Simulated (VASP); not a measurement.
Computed with PBEsol GGA, VASP's PBE PAW potentials (set 64) (plane waves; VASP).

Input for VASP

### POSCAR
```
CsSnI3
1
    6.2200000000     0.0000000000     0.0000000000
    0.0000000000     6.2200000000     0.0000000000
    0.0000000000     0.0000000000     6.2200000000
Cs Sn I
1 1 3
Direct
  0.0000000000   0.0000000000   0.0000000000
  0.5000000000   0.5000000000   0.5000000000
  0.5000000000   0.0000000000   0.5000000000
  0.0000000000   0.5000000000   0.5000000000
  0.5000000000   0.5000000000   0.0000000000
```

**KPOINTS**
```
Automatic mesh
0
Gamma
 3 3 3
```

### INCAR
```
ALGO = Normal
EDIFF = 1E-6
ENCUT = 300
GGA = PS
ISIF = 2
ISMEAR = -1
LASPH = .True.
LCHARG = .False.
LMAXMIX = 4
LREAL = .False.
LWAVE = .False.
NELM = 100
PREC = Accurate
SIGMA = 0.01
SYSTEM = CsSnI3
```

POTCAR, in this order: Cs_sv Sn_d I (PBE.64 set). Program: vasp_std.

Output

OUTCAR:
```
 ion  position               nearest neighbor table
   1  0.000  0.000  0.000-
   2  0.500  0.500  0.500-   3 3.11   4 3.11   5 3.11   5 3.11   3 3.11   4 3.11
   3  0.500  0.000  0.500-   2 3.11   2 3.11
   4  0.000  0.500  0.500-   2 3.11   2 3.11
   5  0.500  0.500  0.000-   2 3.11   2 3.11
  LATTYP: Found a simple cubic cell.
 ALAT       =     6.2200000000
 Subroutine PRICEL returns:
 Original cell was already a primitive cell.
 Subroutine GETGRP returns: Found 48 space group operations
The static configuration has the point symmetry O_h .
The dynamic configuration has the point symmetry O_h .
 Subroutine INISYM returns: Found 48 space group operations
 Subroutine IBZKPT returns following result:
 Found      4 irreducible k-points:

 Following reciprocal coordinates:
            Coordinates               Weight
  0.000000  0.000000  0.000000      1.000000
  0.333333  0.000000  0.000000      6.000000
  0.333333  0.333333  0.000000     12.000000
  0.333333  0.333333  0.333333      8.000000
   k-points           NKPTS =      4   k-points in BZ     NKDIM =      4   number of bands    NBANDS=     26
   number of dos      NEDOS =    301   number of ions     NIONS =      5
   total plane-waves  NPLWV =  46656
   dimension x,y,z NGX =    36 NGY =   36 NGZ =   36
   dimension x,y,z NGXF=    72 NGYF=   72 NGZF=   72
   ions per type =               1   1   3
   PREC   = accura    normal or accurate (medium, high low for compatibility)
   ISTART =      0    job   : 0-new  1-cont  2-samecut
   ICHARG =      2    charge: 1-file 2-atom 10-const
   ISPIN  =      1    spin polarized calculation?
   LNONCOLLINEAR =      F non collinear calculations
   LSORBIT =      F    spin-orbit coupling
   INIWAV =      1    electr: 0-lowe 1-rand  2-diag
   ENCUT  =  300.0 eV  22.05 Ry    4.70 a.u.   8.78  8.78  8.78*2*pi/ulx,y,z
   NELM   =    100;   NELMIN=  2; NELMDL= -5     # of ELM steps
   EDIFF  = 0.1E-05   stopping-criterion for ELM
   LREAL  =      F    real-space projection
   NLSPLINE    = F    spline interpolate recip. space projectors
   LMAXMIX     =    4 max onsite mixed and CHGCAR
   VOSKOWN=      0    Vosko Wilk Nusair interpolation
   EDIFFG = 0.1E-04   stopping-criterion for IOM
   NSW    =      0    number of steps for IOM
   NBLOCK =      1;   KBLOCK =      1    inner block; outer block
   IBRION =     -1    ionic relax: 0-MD 1-quasi-New 2-CG
   NFREE  =      0    steps in history (QN), initial steepest desc. (CG)
   ISIF   =      2    stress and relaxation
   ISYM   =      2    0-nonsym 1-usesym 2-fastsym
   TEIN   =    0.0    initial temperature
   TEBEG  =    0.0;   TEEND  =   0.0 temperature during run
   SMASS  =  -3.00    Nose mass-parameter (am)
   PSTRESS=    0.0 pullay stress
   NELECT =      44.0000    total number of electrons
   EFERMI =   0.00;   METHOD = LEGACY
   ISMEAR =    -1;   SIGMA  =   0.01  broadening in eV -4-tet -1-fermi 0-gaus
   IALGO  =     38    algorithm
   LDIAG  =      T    sub-space diagonalisation (order eigenvalues)
   IMIX   =      4    mixing-type and parameters
     AMIX     =   0.40;   BMIX     =  1.00
     AMIX_MAG =   1.60;   BMIX_MAG =  1.00
     AMIN     =   0.10
   GGA     = PS    functional components
   VOSKOWN =     0    Vosko Wilk Nusair interpolation
   LHFCALC =     F    Hartree Fock is set to
   LHFONE  =     F    Hartree Fock one center treatment
   AEXX    =    0.0000 exact exchange contribution
   IVDW    =     0    specifies the selected vdW correction
   LEPSILON=     F    determine dielectric tensor
   LRPA    =     F    only Hartree local field effects (RPA)
  energy-cutoff  :      300.00
  volume of cell :      240.64
      direct lattice vectors                 reciprocal lattice vectors
     6.220000000  0.000000000  0.000000000     0.160771704  0.000000000  0.000000000
...
```

OSZICAR:
```
       N       E                     dE             d eps       ncg     rms          rms(c)
DAV:   1     0.273596615330E+03    0.27360E+03   -0.13782E+04   224   0.105E+03
DAV:   2     0.183165981112E+02   -0.25528E+03   -0.25010E+03   252   0.246E+02
DAV:   3    -0.142209761597E+02   -0.32538E+02   -0.32463E+02   244   0.104E+02
DAV:   4    -0.154589941649E+02   -0.12380E+01   -0.12355E+01   278   0.231E+01
DAV:   5    -0.154847359204E+02   -0.25742E-01   -0.25734E-01   278   0.288E+00    0.443E+00
DAV:   6    -0.152801777060E+02    0.20456E+00   -0.40896E-01   262   0.364E+00    0.292E+00
DAV:   7    -0.152616209182E+02    0.18557E-01   -0.25400E-01   250   0.227E+00    0.829E-01
DAV:   8    -0.152625405080E+02   -0.91959E-03   -0.37753E-02   222   0.130E+00    0.267E-01
DAV:   9    -0.152629087492E+02   -0.36824E-03   -0.28847E-03   260   0.387E-01    0.648E-02
DAV:  10    -0.152630786076E+02   -0.16986E-03   -0.43813E-04   268   0.103E-01    0.447E-02
DAV:  11    -0.152630945750E+02   -0.15967E-04   -0.30364E-04   218   0.118E-01    0.416E-02
DAV:  12    -0.152630948313E+02   -0.25626E-06   -0.28741E-05   248   0.248E-02    0.285E-02
DAV:  13    -0.152630942582E+02    0.57310E-06   -0.13100E-06   188   0.669E-03
   1 F= -.15263094E+02 E0= -.15263094E+02  d E =-.109325E-10
```

OUTCAR:
```
------------------------ aborting loop because EDIFF is reached ----------------------------------------
  FORCE on cell =-STRESS in cart. coord.  units (eV):
  Direction    XX          YY          ZZ          XY          YZ          ZX
  --------------------------------------------------------------------------------------
  Total       -1.6834329     -1.6834329     -1.6834329     -0.0000000      0.0000000      0.0000000
  in kB      -11.2081835    -11.2081835    -11.2081835     -0.0000000      0.0000000      0.0000000
  external PRESSURE =     -11.2081835 kB  Pullay stress =       0.0000000 kB
  volume of cell :      240.64
      direct lattice vectors                 reciprocal lattice vectors
     6.220000000  0.000000000  0.000000000     0.160771704  0.000000000  0.000000000
     0.000000000  6.220000000  0.000000000     0.000000000  0.160771704  0.000000000
     0.000000000  0.000000000  6.220000000     0.000000000  0.000000000  0.160771704
 POSITION                                       TOTAL-FORCE (eV/Angst)
 -----------------------------------------------------------------------------------
      0.00000      0.00000      0.00000         0.000000      0.000000      0.000000
      3.11000      3.11000      3.11000         0.000000      0.000000      0.000000
      3.11000      0.00000      3.11000         0.000000      0.000000      0.000000
      0.00000      3.11000      3.11000         0.000000      0.000000      0.000000
      3.11000      3.11000      0.00000         0.000000      0.000000      0.000000
 -----------------------------------------------------------------------------------
    total drift:                                0.000000      0.000000      0.000000
  FREE ENERGIE OF THE ION-ELECTRON SYSTEM (eV)
  ---------------------------------------------------
  free  energy   TOTEN  =       -15.2630942582 eV

  energy  without entropy=      -15.2630942582  energy(sigma->0) =      -15.26309426
```
(Selected blocks of OUTCAR.)

At this cut-off the stress carries a Pulay error, which pulls relaxed volumes low.

The structure is the ideal cubic perovskite, the high-temperature phase of CsSnI3, with a lattice constant set by hand. The forces vanish by symmetry, which doesn't show that this phase is stable against tilts of the octahedra. The cell was not relaxed at this level.
